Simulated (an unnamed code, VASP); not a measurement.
# H2C15 (armchair C ribbon N=15 H edges) in two plane-wave programs, part 2 of 2

One calculation is typed for both programs; each brings its own data sets. How far apart do they land? Of the first pair: The structure shown is the start of the unnamed-code relaxation below; VASP solves that cell, so the two are compared at the walk's first step.

VASP 6.6.1 and the unnamed code.

So far. Step 4 (Side by side): The forces differ by 7.4 meV/Å r.m.s., which is 2.1 % of the r.m.s. force of 0.348 eV/Å (both taken over all components). Step 5 (unnamed code: relaxation, PBE): This is the run of step 2 again, met here at its other cell.

## Step 6: VASP: single point, PBE, relaxed atoms in a fixed cell, pair 2

Level of this step: PBE; plane waves and PAW (C, H) (VASP).

The same cell, functional, mesh and smearing now go to VASP, with its own data sets.

File INCAR:

```
SYSTEM = H2C15
PREC = Accurate
ENCUT = 600
EDIFF = 1E-06
NELM = 120
ISMEAR = -1
SIGMA = 0.05
LREAL = Auto
ALGO = Normal
GGA = PE
NBANDS = 88
LORBIT = 11
LWAVE = .FALSE.
LCHARG = .FALSE.
ISIF = 2
LASPH = .TRUE.
GGA_COMPAT = .FALSE.
EFERMI = MIDGAP
KPAR = 4
```

File POSCAR:

```
H2C15
1.0
   26.0700000000      0.0000000000      0.0000000000
    0.0000000000      7.0000000000      0.0000000000
    0.0000000000      0.0000000000      4.1576059877
C H
30 4
Direct
    0.1679100302      0.5000000000      0.0038720079
    0.2621379597      0.5000000000      0.9987133774
    0.3573940493      0.5000000000      0.9986948594
    0.4524882109      0.5000000000      0.9991013480
    0.5475117891      0.5000000000      0.9991013480
    0.6426059507      0.5000000000      0.9986948594
    0.7378620403      0.5000000000      0.9987133774
    0.8320899698      0.5000000000      0.0038720079
    0.1679100302      0.5000000000      0.3294613255
    0.2621379597      0.5000000000      0.3346199560
    0.3573940493      0.5000000000      0.3346384740
    0.4524882109      0.5000000000      0.3342319853
    0.5475117891      0.5000000000      0.3342319853
    0.6426059507      0.5000000000      0.3346384740
    0.7378620403      0.5000000000      0.3346199560
    0.8320899698      0.5000000000      0.3294613255
    0.2147109019      0.5000000000      0.4976819826
    0.3098878785      0.5000000000      0.4994565568
    0.4048681106      0.5000000000      0.4989595683
    0.5000000000      0.5000000000      0.4988045807
    0.5951318894      0.5000000000      0.4989595683
    0.6901121215      0.5000000000      0.4994565568
    0.7852890981      0.5000000000      0.4976819826
    0.2147109019      0.5000000000      0.8356513508
    0.3098878785      0.5000000000      0.8338767764
    0.4048681106      0.5000000000      0.8343737650
    0.5000000000      0.5000000000      0.8345287526
    0.5951318894      0.5000000000      0.8343737650
    0.6901121215      0.5000000000      0.8338767764
    0.7852890981      0.5000000000      0.8356513508
    0.1315043792      0.5000000000      0.4555984688
    0.8684956208      0.5000000000      0.4555984688
    0.1315043792      0.5000000000      0.8777348645
    0.8684956208      0.5000000000      0.8777348645
```

File KPOINTS:

```
Automatic mesh
0
Gamma
1 1 15
0 0 0
```

The projector-augmented-wave data sets are C and H (PBE family, release 64).

On the command line:

```bash
> mpirun -np 4 vasp_std
```

Numbers of over 12 decimals in the logs are rounded to 6 here.

Output:

```text
[... set-up lines as in an earlier step ...]
 entering main loop
       N       E                     dE             d eps       ncg     rms          rms(c)
DAV:   1     0.992975476598E+03    0.99298E+03   -0.55845E+04  1424   0.128E+03
DAV:   2    -0.160078463657E+03   -0.11531E+04   -0.10932E+04  2000   0.286E+02
DAV:   3    -0.308792872262E+03   -0.14871E+03   -0.14778E+03  1712   0.105E+02
DAV:   4    -0.313124479930E+03   -0.43316E+01   -0.43198E+01  1760   0.215E+01
[...]
DAV:  21    -0.289289535674E+03   -0.31380E-05   -0.33184E-07  1088   0.167E-03    0.611E-04
DAV:  22    -0.289289537629E+03   -0.19548E-05   -0.16657E-07  1088   0.110E-03    0.119E-04
DAV:  23    -0.289289538177E+03   -0.54797E-06   -0.48146E-08  1032   0.564E-04
   1 F= -.28928954E+03 E0= -.28928636E+03  d E =-.635544E-02
```

OUTCAR, selected parts (step 6):

```text
  Total        0.1335026      0.1079961     50.5222753      0.0000000      0.0000000      0.0000000
  in kB        0.2819147      0.2280533    106.6868968      0.0000000      0.0000000      0.0000000
  external PRESSURE =      35.7322883 kB  Pullay stress =       0.0000000 kB

 POSITION                                       TOTAL-FORCE (eV/Angst)
 -----------------------------------------------------------------------------------
      4.37741      3.50000      0.01610        -0.028288      0.000000     -0.017743
      6.83394      3.50000      4.15226         0.002323     -0.000000     -0.006620
      9.31726      3.50000      4.15218        -0.001001      0.000000     -0.009913
     11.79637      3.50000      4.15387         0.003256      0.000000     -0.007666
     14.27363      3.50000      4.15387        -0.003256      0.000000     -0.007666
     16.75274      3.50000      4.15218         0.001001     -0.000000     -0.009913
     19.23606      3.50000      4.15226        -0.002323      0.000000     -0.006620
     21.69259      3.50000      0.01610         0.028288     -0.000000     -0.017743
      4.37741      3.50000      1.36977        -0.028288      0.000000      0.017743
      6.83394      3.50000      1.39122         0.002323      0.000000      0.006620
      9.31726      3.50000      1.39129        -0.001001      0.000000      0.009913
     11.79637      3.50000      1.38960         0.003256      0.000000      0.007666
     14.27363      3.50000      1.38960        -0.003256      0.000000      0.007666
     16.75274      3.50000      1.39129         0.001001      0.000000      0.009913
[...]
-----------------------------------------------------------------------------------
    total drift:                               -0.000000      0.000000     -0.000000

  FREE ENERGIE OF THE ION-ELECTRON SYSTEM (eV)
  ---------------------------------------------------
  free  energy   TOTEN  =      -289.2895381770 eV

  energy  without entropy=     -289.2831827362  energy(sigma->0) =     -289.28636046

[... 1 part as in an earlier step ...]

[... 2 further parts left out ...]
[key lines of the parts left out:]
E-fermi :  -0.7557
```

## Step 7: Differences

What differs besides the data sets and the points named for the pairs above, as far as they apply: the cutoff is 420 eV in the unnamed code and 600 eV in VASP (PREC = Accurate, projectors in real space). Total energies have different zeros and are not compared.

Both answers:

| quantity | unnamed code | VASP | difference |
| --- | --- | --- | --- |
| pressure (GPa) | 3.57 | 3.57 | -0.01 |
| gap on the k mesh (eV) | 0.150 | 0.149 | +0.001 |

The largest component of a force difference here is 25 meV/Å. A gap on the mesh is an upper bound, since the band edges may lie between its points.

## Step 8: unnamed code: relaxation, PBE

The two programs are compared at the cell with which this relaxation starts, whose forces are those of its first step. The cell compared in this pair holds 805.65 Å³, against 758.72 Å³ for the pair before.

The structure compared here is the start of the unnamed-code relaxation; VASP solves that cell, so the two are compared at the walk's first step.

File input.yaml:

```yaml
crystal:
  lattice:
    - [26.07, 0.0, 0.0]
    - [0.0, 7.0, 0.0]
    - [0.0, 0.0, 4.414777492]
  atoms:
    - { symbol: C, position: [0.170134017, 0.5, 0.006750715] }
    - { symbol: C, position: [0.263513217, 0.5, 0.999913448] }
    - { symbol: C, position: [0.358209922, 0.5, 0.999590986] }
    - { symbol: C, position: [0.452782149, 0.5, 0.000250557] }
    - { symbol: C, position: [0.547217851, 0.5, 0.000250557] }
    - { symbol: C, position: [0.641790078, 0.5, 0.999590986] }
    - { symbol: C, position: [0.736486783, 0.5, 0.999913448] }
    - { symbol: C, position: [0.829865983, 0.5, 0.006750715] }
    - { symbol: C, position: [0.170134017, 0.5, 0.326582618] }
    - { symbol: C, position: [0.263513217, 0.5, 0.333419885] }
    - { symbol: C, position: [0.358209922, 0.5, 0.333742348] }
    - { symbol: C, position: [0.452782149, 0.5, 0.333082777] }
    - { symbol: C, position: [0.547217851, 0.5, 0.333082777] }
    - { symbol: C, position: [0.641790078, 0.5, 0.333742348] }
    - { symbol: C, position: [0.736486783, 0.5, 0.333419885] }
    - { symbol: C, position: [0.829865983, 0.5, 0.326582618] }
    - { symbol: H, position: [0.133401528, 0.5, 0.446742977] }
    - { symbol: H, position: [0.866598472, 0.5, 0.446742977] }
    - { symbol: C, position: [0.216323142, 0.5, 0.498749719] }
    - { symbol: C, position: [0.311019191, 0.5, 0.500603936] }
    - { symbol: C, position: [0.405409118, 0.5, 0.500139903] }
    - { symbol: C, position: [0.5, 0.5, 0.499722309] }
    - { symbol: C, position: [0.594590882, 0.5, 0.500139903] }
    - { symbol: C, position: [0.688980809, 0.5, 0.500603936] }
    - { symbol: C, position: [0.783676858, 0.5, 0.498749719] }
    - { symbol: C, position: [0.216323142, 0.5, 0.834583614] }
    - { symbol: C, position: [0.311019191, 0.5, 0.832729397] }
    - { symbol: C, position: [0.405409118, 0.5, 0.83319343] }
    - { symbol: C, position: [0.5, 0.5, 0.833611024] }
    - { symbol: C, position: [0.594590882, 0.5, 0.83319343] }
    - { symbol: C, position: [0.688980809, 0.5, 0.832729397] }
    - { symbol: C, position: [0.783676858, 0.5, 0.834583614] }
    - { symbol: H, position: [0.133401528, 0.5, 0.886590356] }
    - { symbol: H, position: [0.866598472, 0.5, 0.886590356] }
kpoints:
  mp_grid: { grid: [1, 1, 14] }
  band_path: { path: ["Γ", Z], npoints: 50 }
scf:
  occupations: { method: fermi_dirac, width: 0.05 }
hamiltonian:
  xc: pbe
relax:
  max_steps: 40
  f_tol: 0.02
output:
  stress: true
```

On the command line:

```bash
> dft run input.yaml --threads 4 --pin off --max-ram 16384MiB --backend cpu --events-out ev --progress --plain --runs-dir out
```

Output:

```text
[...]
Crystal: 34 atoms, lattice volume = 805.653 Å³
Basis set: ecut = 420 eV, 15771 PW (Γ), exchange–correlation on 360×96×60 points (8 copies of the dense FFT grid, shifted against one another)
Bands: 96, of which v1, the nominal top of the filled ones, is band 62 counted from 1 (61 counted from 0)
Symmetry: 8 space group operations
[...]
k-points: 8 of 14
[...]
- { symbol: C, position: [0.735398, 0.5, 1.000519] }
    - { symbol: C, position: [0.828026, 0.5, 0.00961097] }
[...]
- { symbol: H, position: [0.134868, 0.5, 0.437250] }
    - { symbol: H, position: [0.865132, 0.5, 0.437250] }
[...]
- { symbol: C, position: [0.500000, 0.5, 0.833155] }
    - { symbol: C, position: [0.594154, 0.5, 0.832538] }
    - { symbol: C, position: [0.688097, 0.5, 0.832079] }
    - { symbol: C, position: [0.782424, 0.5, 0.834020] }
    - { symbol: H, position: [0.134868, 0.5, 0.896083] }
    - { symbol: H, position: [0.865132, 0.5, 0.896083] }
[key lines of the parts left out:]
P = ⅓ Tr σ = -3.0082 GPa (-30.082 kbar)
```

It took 1.7 min on 4 threads of Arm Neoverse V1, shared host; peak memory 2.9 GiB.

## Step 9: VASP: single point, PBE, start cell, pair 3

The same cell, functional, mesh and smearing now go to VASP, with its own data sets.

Edit INCAR of step 6 so:

```diff
@@ -2,3 +2,3 @@
 PREC = Accurate
-ENCUT = 600
+ENCUT = 520
 EDIFF = 1E-06
```

File POSCAR:

```
H2C15
1.0
   26.0700000000      0.0000000000      0.0000000000
    0.0000000000      7.0000000000      0.0000000000
    0.0000000000      0.0000000000      4.4147774920
C H
30 4
Direct
    0.1701340238      0.5000000000      0.0067506808
    0.2635132336      0.5000000000      0.9999133609
    0.3582099348      0.5000000000      0.9995910344
    0.4527821634      0.5000000000      0.0002505798
    0.5472178366      0.5000000000      0.0002505798
    0.6417900652      0.5000000000      0.9995910344
    0.7364867664      0.5000000000      0.9999133609
    0.8298659762      0.5000000000      0.0067506808
    0.1701340238      0.5000000000      0.3265826548
    0.2635132336      0.5000000000      0.3334199747
    0.3582099348      0.5000000000      0.3337423013
    0.4527821634      0.5000000000      0.3330827559
    0.5472178366      0.5000000000      0.3330827559
    0.6417900652      0.5000000000      0.3337423013
    0.7364867664      0.5000000000      0.3334199747
    0.8298659762      0.5000000000      0.3265826548
    0.2163231300      0.5000000000      0.4987497114
    0.3110191791      0.5000000000      0.5006039384
    0.4054091293      0.5000000000      0.5001398154
    0.5000000000      0.5000000000      0.4997223538
    0.5945908707      0.5000000000      0.5001398154
    0.6889808209      0.5000000000      0.5006039384
    0.7836768700      0.5000000000      0.4987497114
    0.2163231300      0.5000000000      0.8345836243
    0.3110191791      0.5000000000      0.8327293972
    0.4054091293      0.5000000000      0.8331935203
    0.5000000000      0.5000000000      0.8336109819
    0.5945908707      0.5000000000      0.8331935203
    0.6889808209      0.5000000000      0.8327293972
    0.7836768700      0.5000000000      0.8345836243
    0.1334015343      0.5000000000      0.4467430133
    0.8665984657      0.5000000000      0.4467430133
    0.1334015343      0.5000000000      0.8865903224
    0.8665984657      0.5000000000      0.8865903224
```

File KPOINTS:

```
Automatic mesh
0
Gamma
1 1 14
0 0 0
```

On the command line:

```bash
> mpirun -np 4 vasp_std
```

Output:

```text
[... set-up lines as in an earlier step ...]
 entering main loop
       N       E                     dE             d eps       ncg     rms          rms(c)
DAV:   1     0.898171007004E+03    0.89817E+03   -0.51258E+04  1432   0.114E+03
DAV:   2    -0.165563894920E+03   -0.10637E+04   -0.10116E+04  2008   0.269E+02
DAV:   3    -0.304227516176E+03   -0.13866E+03   -0.13779E+03  1720   0.996E+01
DAV:   4    -0.308324352894E+03   -0.40968E+01   -0.40843E+01  1832   0.204E+01
[...]
DAV:  20    -0.289295333962E+03   -0.47796E-05   -0.35606E-07  1120   0.163E-03    0.272E-04
DAV:  21    -0.289295336255E+03   -0.22937E-05   -0.18615E-07  1080   0.987E-04    0.126E-04
DAV:  22    -0.289295337045E+03   -0.78957E-06   -0.58683E-08  1016   0.566E-04
   1 F= -.28929534E+03 E0= -.28929532E+03  d E =-.407290E-04
```

OUTCAR, selected parts (step 9):

```text
  Total       -6.5411168      0.4242573    -49.2875421      0.0000000      0.0000000      0.0000000
  in kB      -13.0081217      0.8437076    -98.0166495      0.0000000      0.0000000      0.0000000
  external PRESSURE =     -36.7270212 kB  Pullay stress =       0.0000000 kB

 POSITION                                       TOTAL-FORCE (eV/Angst)
 -----------------------------------------------------------------------------------
      4.43539      3.50000      0.02980         0.172206      0.000000      0.819443
      6.86979      3.50000      4.41439         0.011761      0.000000      0.259345
      9.33853      3.50000      4.41297        -0.025580      0.000000      0.154863
     11.80403      3.50000      0.00111         0.010622      0.000000      0.209937
     14.26597      3.50000      0.00111        -0.010622      0.000000      0.209937
     16.73147      3.50000      4.41297         0.025580      0.000000      0.154863
     19.20021      3.50000      4.41439        -0.011761      0.000000      0.259345
     21.63461      3.50000      0.02980        -0.172206     -0.000000      0.819443
      4.43539      3.50000      1.44179         0.172206     -0.000000     -0.819443
      6.86979      3.50000      1.47197         0.011761      0.000000     -0.259345
      9.33853      3.50000      1.47340        -0.025580     -0.000000     -0.154863
     11.80403      3.50000      1.47049         0.010622      0.000000     -0.209937
     14.26597      3.50000      1.47049        -0.010622      0.000000     -0.209937
     16.73147      3.50000      1.47340         0.025580      0.000000     -0.154863
[...]
-----------------------------------------------------------------------------------
    total drift:                                0.000000     -0.000000      0.000001

  FREE ENERGIE OF THE ION-ELECTRON SYSTEM (eV)
  ---------------------------------------------------
  free  energy   TOTEN  =      -289.2953370449 eV

  energy  without entropy=     -289.2952963159  energy(sigma->0) =     -289.29531668

[... 1 part as in an earlier step ...]

[... 2 further parts left out ...]
[key lines of the parts left out:]
E-fermi :  -1.1143
```

## Step 10: Side by side

Forces on 7 of the 34 atoms, those with the largest forces and the largest differences (eV/Å; atoms numbered as in POSCAR):

| atom | unnamed code x, y, z | VASP x, y, z |
| --- | --- | --- |
| C1 | 0.193, 0.000, 0.832 | 0.172, 0.000, 0.819 |
| C8 | -0.193, 0.000, 0.832 | -0.172, 0.000, 0.819 |
| C9 | 0.193, 0.000, -0.832 | 0.172, 0.000, -0.819 |
| C16 | -0.193, 0.000, -0.832 | -0.172, 0.000, -0.819 |
| H31 | 0.117, 0.000, -0.242 | 0.101, 0.000, -0.235 |
| H32 | -0.117, 0.000, -0.242 | -0.101, 0.000, -0.235 |
| H34 | -0.117, 0.000, 0.242 | -0.101, 0.000, 0.235 |

The forces differ by 7.5 meV/Å r.m.s., which is 3.7 % of the r.m.s. force of 0.202 eV/Å (both taken over all components).

## Step 11: Results

| Property | Result |
| --- | --- |
| r.m.s. force difference (single point, PBE, start cell, pair 1) | 2.1 % of the r.m.s. force |
| difference in gap on the k mesh (single point, PBE, relaxed atoms in a fixed cell, pair 2) | 0.0011 eV |
| r.m.s. force difference (single point, PBE, relaxed atoms in a fixed cell, pair 2) | 7.5 meV/Å |
| r.m.s. force difference (single point, PBE, start cell, pair 3) | 3.7 % of the r.m.s. force |

What this shows: The r.m.s. force difference is 3.7 % of the r.m.s. force (single point, PBE, start cell, pair 3), beyond the 3 % picked in this series as the mark of a large difference. 4 further pairs of this series are not shown here. Such differences can come from data sets, numerical settings and the points named under the comparisons, not from the functional's error against experiment.

[Lines on the potential files, build, host, timing and source positions are cut from VASP's logs without a mark.]

[Logs are printed without paths, hosts, clocks, repeated set-up lines and the standing remarks that a program may print on its own settings, such as how far it seeks lower states.]

[Hosts, paths, dates, database ids (printed as entryN), source tags and the programs' standing remarks are cut or masked in the printed files.]

[VASP runs that did not converge can be left out without a line of their own.]
